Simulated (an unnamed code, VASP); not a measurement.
# Cross-check of C ((8,8) graphene nanotube bundle) between VASP and the unnamed code

One calculation is typed for both programs; each brings its own data sets. How far apart do they land? Of the first pair: The structure shown is the start of the unnamed-code relaxation below; VASP solves that cell, so the two are compared at the walk's first step.

Main program and level: unnamed code; plane waves, with VASP 6.6.1 beside it; PBEsol.

### 1. The starting structure

The cell holds 191 atoms: 191 C. Its edges and angles: a = 14.150 Å, b = 14.150 Å, c = 14.760 Å, α = 90.0°, β = 90.0°, γ = 120.0°. It derives from C (graphene). As first built, before any earlier steps moved the atoms or strained the cell (in the runner's words): graphene sheet (a = 2.46 A) rolled into an (8,8) tube of diameter 10.85 A, 6 periods, hexagonal bundle with 3.3 A between walls; every coordinate displaced by a Gaussian of 0.05 A. The structure's axis is c. Nearest the centre at fractional (0.943, 0.352, 0.750): C140 at 1.42 Å, C139 at 1.42 Å, C170 at 1.42 Å, C110 at 2.45 Å, C106 at 2.45 Å, C141 at 2.45 Å, C138 at 2.45 Å, C108 at 2.46 Å.

### 2. The unnamed code: relaxation, PBEsol

The unnamed code runs on its default PAW (the set named soft_2) files.

The two programs are compared at the cell with which this relaxation starts, whose forces are those of its first step.

Input file input.yaml:

```yaml
crystal:
  lattice:
    - [14.15015, 0.0, 0.0]
    - [-7.07508, 12.25439, 0.0]
    - [0.0, 0.0, 14.76]
  atoms:
    - { symbol: C, position: [0.40989, 0.05864, 0.08376] }
    - { symbol: C, position: [0.42881, 0.1158, 0.00042] }
[... 8 atom lines left out ...]
    - { symbol: C, position: [0.00069, 0.38447, 0.00036] }
    - { symbol: C, position: [0.94255, 0.35189, 0.08368] }
[... 61 atom lines left out ...]
    - { symbol: C, position: [0.11529, 0.42975, 0.5004] }
[... 1 atom line left out ...]
    - { symbol: C, position: [0.9425, 0.35193, 0.41699] }
[... 1 atom line left out ...]
    - { symbol: C, position: [0.77867, 0.22193, 0.50036] }
[... 12 atom lines left out ...]
    - { symbol: C, position: [0.00042, 0.61693, 0.50043] }
[... 12 atom lines left out ...]
    - { symbol: C, position: [0.27066, 0.44155, 0.58368] }
    - { symbol: C, position: [0.17065, 0.44157, 0.58372] }
    - { symbol: C, position: [0.11538, 0.42986, 0.66712] }
    - { symbol: C, position: [0.00064, 0.38447, 0.50028] }
    - { symbol: C, position: [0.94257, 0.35184, 0.58367] }
    - { symbol: C, position: [0.83102, 0.27038, 0.58369] }
    - { symbol: C, position: [0.77873, 0.22196, 0.66705] }
[... 1 atom line left out ...]
    - { symbol: C, position: [0.6491, 0.05793, 0.58368] }
[... 8 atom lines left out ...]
    - { symbol: C, position: [0.83032, 0.55955, 0.5837] }
[... 1 atom line left out ...]
    - { symbol: C, position: [0.00041, 0.61696, 0.6671] }
    - { symbol: C, position: [0.05854, 0.64955, 0.58376] }
[... 10 atom lines left out ...]
    - { symbol: C, position: [0.31432, 0.42982, 0.66702] }
    - { symbol: C, position: [0.2709, 0.44179, 0.75036] }
    - { symbol: C, position: [0.17082, 0.4418, 0.75042] }
    - { symbol: C, position: [0.11537, 0.42991, 0.83373] }
    - { symbol: C, position: [0.00071, 0.38446, 0.66701] }
    - { symbol: C, position: [0.83101, 0.27038, 0.75037] }
    - { symbol: C, position: [0.77877, 0.22188, 0.83373] }
    - { symbol: C, position: [0.68731, 0.1152, 0.667] }
    - { symbol: C, position: [0.64903, 0.05795, 0.75031] }
[... 8 atom lines left out ...]
    - { symbol: C, position: [0.83032, 0.55952, 0.75041] }
    - { symbol: C, position: [0.88573, 0.57152, 0.66707] }
    - { symbol: C, position: [0.0004, 0.6169, 0.83375] }
    - { symbol: C, position: [0.05853, 0.64946, 0.75046] }
    - { symbol: C, position: [0.17016, 0.73088, 0.75041] }
[... 9 atom lines left out ...]
    - { symbol: C, position: [0.31432, 0.4298, 0.83369] }
    - { symbol: C, position: [0.27074, 0.44167, 0.917] }
    - { symbol: C, position: [0.17073, 0.44172, 0.91708] }
    - { symbol: C, position: [0.11535, 0.42985, 0.00043] }
    - { symbol: C, position: [0.00072, 0.38454, 0.83366] }
    - { symbol: C, position: [0.94264, 0.35187, 0.917] }
    - { symbol: C, position: [0.83107, 0.27031, 0.91705] }
    - { symbol: C, position: [0.77875, 0.22184, 0.0004] }
    - { symbol: C, position: [0.68734, 0.11513, 0.83367] }
    - { symbol: C, position: [0.64909, 0.05785, 0.91698] }
[... 8 atom lines left out ...]
    - { symbol: C, position: [0.83031, 0.55964, 0.91703] }
    - { symbol: C, position: [0.88574, 0.57149, 0.83372] }
    - { symbol: C, position: [0.00036, 0.61694, 0.00044] }
    - { symbol: C, position: [0.05848, 0.64959, 0.91711] }
[... 3 atom lines left out ...]
    - { symbol: C, position: [0.35227, 0.94323, 0.91708] }
kpoints:
  mp_grid: { grid: [1, 1, 1] }
hamiltonian:
  xc: pbesol
scf:
  occupations: { method: gaussian, width: 0.05 }
output:
  forces: true
  eigenvalues: true
relax:
  f_tol: 0.05
  max_steps: 90
```

Run with:

```
$ dft run input.yaml --threads 8 --pin off --max-ram 15872MiB --backend cpu --events-out ev --progress --plain --runs-dir out
```

Numbers of over 12 decimals in the logs are rounded to 6 here.

What it wrote:

```text
Engine: dft, aarch64-unknown-linux-gnu
Pseudopotentials: kind: paw
Pseudopotential: C, paw, valence charge 4, recommended cutoff 420 eV (normal), C.paw
Functional definition: PBEsol
  exchange = pbesol_x
  correlation = pbesol_c
Crystal: 191 atoms, lattice volume = 2559.406 Å³
Basis set: ecut = 420 eV, 49963 PW (Γ), exchange–correlation on 192×192×200 points (8 copies of the dense FFT grid, shifted against one another)
Bands: 573, of which v1, the nominal top of the filled ones, is band 382 counted from 1 (381 counted from 0)
Symmetry: 1 space group operations
Space group: P1 (ITA 1), of the structure as read, at distance tolerance 1.4e-4 Å
k-points: 1
Non-local potential: C, projectors of the file, l = 0: 2, l = 1: 2, l = 2: 1
PAW form: soft (Blöchl's): semilocal exchange-correlation on the pseudo side does not see the compensation charge
PAW frozen core: C, regenerated for the run's functional, and the local potential with it (the file was generated under x = pbe(κ = 0.804, μ = 0.219515), c = pbe(β = 0.066725))
PAW one-centre angular grid: C, 110 points (default); XC on 64 Gauss nodes
Initial density: superposition of atomic densities (neutral atoms: chi_scale 0, normalization atom), corrected by the library's trained network
Initial wavefunctions: pseudopotential atomic-orbital guess
Functional: x = pbesol(κ = 0.804, μ = 0.123457), c = pbesol(β = 0.046)
SCF iter   1: F=—  HF=-47095.487080 eV  |F-HF|=—  |Δ(HF+E_count)|=         —  Δρ=6.28e-3  dr2=2.16e0  ethr=1.77e-3  ⟨swp⟩=7.0  Hψ=2641  notcnv=0  defer=143
preconditioner: auto → Resta (q_TF=auto, 2.230 Å⁻¹)  ε∞=2.8  [insulator: Δε(μ)=0.190 eV  Ē_g=15.093 eV  σ=0.050 eV  W_gap=0.99  n_scr=466 (ndim 8)  ℏωp=20.3 eV  f_vac=0.334  D(μ)=1.28/eV (n_scr^D=0)  ε∞_Penn≈2.8  vacuum switching on, ρ_ref=1.7e-2 e/Å³]
SCF iter   2: F=—  HF=-47097.288557 eV  |F-HF|=—  |Δ(HF+E_count)|=    1.80e0  Δρ=2.24e-2  dr2=4.78e1  ethr=2.83e-4  ⟨swp⟩=3.0  Hψ=1131  notcnv=0  defer=185  recentre
SCF iter   3: F=—  HF=-47095.469869 eV  |F-HF|=—  |Δ(HF+E_count)|=    1.82e0  Δρ=5.56e-3  dr2=1.97e0  ethr=2.83e-4  ⟨swp⟩=3.0  Hψ=787  notcnv=0  defer=166
SCF iter   4: F=—  HF=-47095.386153 eV  |F-HF|=—  |Δ(HF+E_count)|=   8.37e-2  Δρ=4.49e-3  dr2=1.05e0  ethr=2.58e-4  ⟨swp⟩=1.0  Hψ=659  notcnv=0  defer=166
SCF iter   5: F=—  HF=-47095.342896 eV  |F-HF|=—  |Δ(HF+E_count)|=   4.33e-2  Δρ=3.07e-3  dr2=4.44e-1  ethr=1.37e-4  ⟨swp⟩=2.0  Hψ=391  notcnv=0  defer=166
SCF iter   6: F=—  HF=-47095.597475 eV  |F-HF|=—  |Δ(HF+E_count)|=   2.55e-1  Δρ=1.26e-2  dr2=1.27e1  ethr=5.81e-5  ⟨swp⟩=2.0  Hψ=679  notcnv=0  defer=166  recentre
SCF iter   7: F=—  HF=-47095.448924 eV  |F-HF|=—  |Δ(HF+E_count)|=   1.49e-1  Δρ=8.48e-3  dr2=4.09e0  ethr=5.81e-5  ⟨swp⟩=2.0  Hψ=660  notcnv=0  defer=183
SCF iter   8: F=—  HF=-47095.375634 eV  |F-HF|=—  |Δ(HF+E_count)|=   7.33e-2  Δρ=1.45e-3  dr2=7.48e-2  ethr=5.81e-5  ⟨swp⟩=2.0  Hψ=446  notcnv=0  defer=183
SCF iter   9: F=—  HF=-47095.377783 eV  |F-HF|=—  |Δ(HF+E_count)|=   2.15e-3  Δρ=1.79e-3  dr2=2.35e-1  ethr=9.79e-6  ⟨swp⟩=2.0  Hψ=464  notcnv=0  defer=183  recentre
SCF iter  10: F=—  HF=-47095.378809 eV  |F-HF|=—  |Δ(HF+E_count)|=   1.03e-3  Δρ=1.89e-3  dr2=1.82e-1  ethr=9.79e-6  ⟨swp⟩=2.0  Hψ=397  notcnv=0  defer=183
SCF iter  11: F=—  HF=-47095.378082 eV  |F-HF|=—  |Δ(HF+E_count)|=   7.27e-4  Δρ=6.80e-4  dr2=2.79e-2  ethr=9.79e-6  ⟨swp⟩=2.0  Hψ=395  notcnv=0  defer=183
SCF iter  12: F=—  HF=-47095.377754 eV  |F-HF|=—  |Δ(HF+E_count)|=   3.28e-4  Δρ=2.21e-4  dr2=2.34e-3  ethr=3.65e-6  ⟨swp⟩=2.0  Hψ=574  notcnv=0  defer=183
SCF iter  13: F=—  HF=-47095.377709 eV  |F-HF|=—  |Δ(HF+E_count)|=   4.60e-5  Δρ=1.81e-4  dr2=1.44e-3  ethr=3.07e-7  ⟨swp⟩=2.0  Hψ=617  notcnv=0  defer=183
SCF iter  14: F=—  HF=-47095.377744 eV  |F-HF|=—  |Δ(HF+E_count)|=   3.52e-5  Δρ=1.09e-4  dr2=6.41e-4  ethr=1.88e-7  ⟨swp⟩=1.0  Hψ=388  notcnv=0  defer=183
SCF iter  15: F=-47095.377761 eV  HF=-47095.377761 eV  |F-HF|=7.18e-7  |Δ(HF+E_count)|=   1.69e-5  Δρ=2.17e-5  dr2=1.41e-5  ethr=8.18e-9  ⟨swp⟩=26.0  Hψ=5320  notcnv=0
SCF 1 converged in 15 iterations: F = -47095.377761 eV  dr2 = 1.41e-5
  greatest PAW one-centre occupation: 0.673 electrons in one spin orbital (limit 2), on the C atom at site 136 (counted from 0), in its partial waves of l = 0
relax step   1: F+E_penalty+E_count = -47095.37776133 eV  Δ(F+E_penalty+E_count) = +0.000e0 eV  max|allowed force component| = 1.821e0 eV/Å  Δτ_max = 0.0000 Å  (15 SCF iters, dr2 threshold 6.25e-5 eV, accepted)
Initial density: handed on by an earlier stage of this run
Initial wavefunctions: those handed on with the density
iter 1 solved again at ethr=1.58e-4 eV; its pass at ethr=3.10e-3 eV (dr2=1.20e0 eV) is discarded
SCF iter   1: F=—  HF=-47096.044842 eV  |F-HF|=—  |Δ(HF+E_count)|=         —  Δρ=8.13e-3  dr2=1.24e0  ethr=1.58e-4  ⟨swp⟩=1.0  Hψ=1643  notcnv=0  defer=183
[...]
- { symbol: C, position: [0.594216, 0.647350, 0.414545] }
    - { symbol: C, position: [0.619893, 0.614795, 0.331503] }
    - { symbol: C, position: [0.689483, 0.569747, 0.498567] }
    - { symbol: C, position: [0.733633, 0.558861, 0.415598] }
    - { symbol: C, position: [0.834660, 0.560706, 0.416198] }
    - { symbol: C, position: [0.890302, 0.573660, 0.333029] }
    - { symbol: C, position: [0.00508702, 0.619894, 0.500229] }
    - { symbol: C, position: [0.063067, 0.652640, 0.417145] }
    - { symbol: C, position: [0.174741, 0.734222, 0.417678] }
    - { symbol: C, position: [0.226927, 0.782709, 0.334505] }
    - { symbol: C, position: [0.318395, 0.889352, 0.501650] }
    - { symbol: C, position: [0.356091, 0.946561, 0.418542] }
    - { symbol: C, position: [0.413433, 0.061983, 0.585691] }
    - { symbol: C, position: [0.430546, 0.118761, 0.502511] }
    - { symbol: C, position: [0.441768, 0.223790, 0.502985] }
    - { symbol: C, position: [0.435879, 0.270513, 0.586614] }
    - { symbol: C, position: [0.398945, 0.346596, 0.587105] }
    - { symbol: C, position: [0.370122, 0.377172, 0.504717] }
    - { symbol: C, position: [0.295478, 0.416459, 0.505714] }
    - { symbol: C, position: [0.246506, 0.420561, 0.589461] }
    - { symbol: C, position: [0.143916, 0.416605, 0.590952] }
    - { symbol: C, position: [0.083625, 0.395709, 0.676100] }
    - { symbol: C, position: [-0.013450, 0.382671, 0.503279] }
    - { symbol: C, position: [0.926508, 0.346987, 0.585029] }
[...]
- { symbol: C, position: [0.834285, 0.560757, 0.916060] }
    - { symbol: C, position: [0.890130, 0.574359, 0.832999] }
    - { symbol: C, position: [0.00487503, 0.621759, 0.000136729] }
    - { symbol: C, position: [0.062836, 0.654304, 0.917062] }
    - { symbol: C, position: [0.174735, 0.735306, 0.917668] }
    - { symbol: C, position: [0.227297, 0.783303, 0.834529] }
    - { symbol: C, position: [0.319018, 0.889806, 0.00172626] }
    - { symbol: C, position: [0.357488, 0.946943, 0.918699] }
```

It took 5.6 min on 8 threads of Arm Neoverse V2, shared host; peak memory 3.8 GiB.

### 3. VASP: single point, PBEsol, start cell, pair 1

The same cell, functional, mesh and smearing now go to VASP, with its own data sets.

Lines of VASP's logs that name or quote its potential files are left out.

Input file INCAR:

```
SYSTEM = C
PREC = Accurate
ENCUT = 520
EDIFF = 1E-06
NELM = 120
ISMEAR = 0
SIGMA = 0.05
LREAL = Auto
ALGO = Normal
GGA = PS
NBANDS = 515
LORBIT = 11
LWAVE = .FALSE.
LCHARG = .FALSE.
ISIF = 2
LASPH = .TRUE.
GGA_COMPAT = .FALSE.
EFERMI = MIDGAP
```

Input file POSCAR:

```
C
1.0
   14.1501500000      0.0000000000      0.0000000000
   -7.0750800000     12.2543900000      0.0000000000
    0.0000000000      0.0000000000     14.7600000000
C
191
Direct
    0.4098885295      0.0586402098      0.0837601626
    0.4288094687      0.1158033978      0.0004200542
[... 8 atom lines left out ...]
    0.0006876139      0.3844663015      0.0003590786
    0.9425519490      0.3518902206      0.0836788618
[... 61 atom lines left out ...]
    0.1152921852      0.4297480332      0.5003997290
[... 1 atom line left out ...]
    0.9425016793      0.3519310223      0.4169918699
[... 1 atom line left out ...]
    0.7786675633      0.2219286313      0.5003590786
[... 12 atom lines left out ...]
    0.0004189800      0.6169299329      0.5004268293
[... 12 atom lines left out ...]
    0.2706604960      0.4415478861      0.5836788618
    0.1706525954      0.4415723671      0.5837195122
    0.1153846429      0.4298622779      0.6671205962
    0.0006381445      0.3844663015      0.5002777778
    0.9425698704      0.3518412585      0.5836720867
    0.8310184627      0.2703765753      0.5836924119
    0.7787333534      0.2219612727      0.6670528455
[... 1 atom line left out ...]
    0.6490999194      0.0579302601      0.5836788618
[... 8 atom lines left out ...]
    0.8303188061      0.5595464156      0.5836991870
[... 1 atom line left out ...]
    0.0004140995      0.6169625742      0.6671002710
    0.0585361769      0.6495468155      0.5837601626
[... 10 atom lines left out ...]
    0.3143232637      0.4298214762      0.6670189702
    0.2709030413      0.4417926963      0.7503590786
    0.1708233768      0.4418008567      0.7504200542
    0.1153737887      0.4299112400      0.8337330623
    0.0007118020      0.3844581411      0.6670121951
    0.8310113956      0.2703765753      0.7503726287
    0.7787702894      0.2218796692      0.8337330623
    0.6873104461      0.1151995326      0.6669986450
    0.6490303421      0.0579465808      0.7503116531
[... 8 atom lines left out ...]
    0.8303206997      0.5595219346      0.7504132791
    0.8857314583      0.5715176357      0.6670731707
    0.0003955922      0.6168972915      0.8337533875
    0.0585266303      0.6494570517      0.7504607046
    0.1701636430      0.7308809333      0.7504132791
[... 9 atom lines left out ...]
    0.3143180903      0.4297969952      0.8336924119
    0.2707428998      0.4416702912      0.9169986450
    0.1707331056      0.4417192533      0.9170799458
    0.1153522945      0.4298541176      0.0004268293
    0.0007172684      0.3845397445      0.8336585366
    0.9426427276      0.3518738999      0.9169986450
    0.8310706261      0.2703112925      0.9170528455
    0.7787498885      0.2218388675      0.0003997290
    0.6873373281      0.1151260895      0.8336720867
    0.6490873859      0.0578486567      0.9169783198
[... 8 atom lines left out ...]
    0.8303071515      0.5596361794      0.9170325203
    0.8857404189      0.5714931547      0.8337195122
    0.0003594566      0.6169380932      0.0004403794
    0.0584788400      0.6495876172      0.9171070461
[... 3 atom lines left out ...]
    0.3522664373      0.9432293243      0.9170799458
```

Input file KPOINTS:

```
Automatic mesh
0
Gamma
1 1 1
0 0 0
```

PAW data sets: C (PBE family, release 64).

Run with:

```
$ export OMP_NUM_THREADS=3
$ mpirun -np 1 vasp_gam
```

What it wrote:

```text
[banner, memory and clock lines left out]
running    1 mpi-ranks, on    1 nodes
[...]
Offloading initialized ...    1 GPUs detected
[...]
|                                                                             |
|               ----> ADVICE to this user running VASP <----                  |
|                                                                             |
|     You enforced a specific xc type in the INCAR file but a different       |
|     [... a line on the potential file left out ...]
|     I HOPE YOU KNOW WHAT YOU ARE DOING!                                     |
|                                                                             |

 LDA part: xc-table for (Slater+PW92), standard interpolation
 POSCAR, INCAR and KPOINTS ok, starting setup
[...]
entering main loop
       N       E                     dE             d eps       ncg     rms          rms(c)
DAV:   1     0.723731077668E+04    0.72373E+04   -0.40453E+05  1046   0.140E+03
DAV:   2    -0.966914694769E+03   -0.82042E+04   -0.77700E+04  1556   0.338E+02
DAV:   3    -0.190558248349E+04   -0.93867E+03   -0.92514E+03  1244   0.119E+02
DAV:   4    -0.193814296344E+04   -0.32560E+02   -0.32429E+02  1292   0.243E+01
[...]
DAV:  27    -0.181976798520E+04   -0.67313E-05   -0.12658E-05   956   0.293E-03    0.788E-03
DAV:  28    -0.181976798647E+04   -0.12730E-05   -0.55097E-07   780   0.992E-04    0.523E-03
DAV:  29    -0.181976798741E+04   -0.94158E-06   -0.43266E-07   700   0.565E-04
   1 F= -.18197680E+04 E0= -.18197432E+04  d E =-.496384E-01
```

From OUTCAR (step 3):

```text
  FREE ENERGIE OF THE ION-ELECTRON SYSTEM (eV)
  ---------------------------------------------------
  free  energy   TOTEN  =     -1819.7679874146 eV

  energy  without entropy=    -1819.7183490639  energy(sigma->0) =    -1819.74316824
```

The run ends at a pressure of 0.66 GPa, with forces up to 2.1 eV/Å.

(Part 1 of 2 ends here.)

[Lines on the potential files, build, host, timing and source positions are cut from VASP's logs without a mark.]

[Logs are printed without paths, hosts, clocks, repeated set-up lines and the standing remarks that a program may print on its own settings, such as how far it seeks lower states.]

[Hosts, paths, dates, database ids (printed as entryN), source tags and the programs' standing remarks are cut or masked in the printed files.]

[VASP runs that did not converge can be left out without a line of their own.]
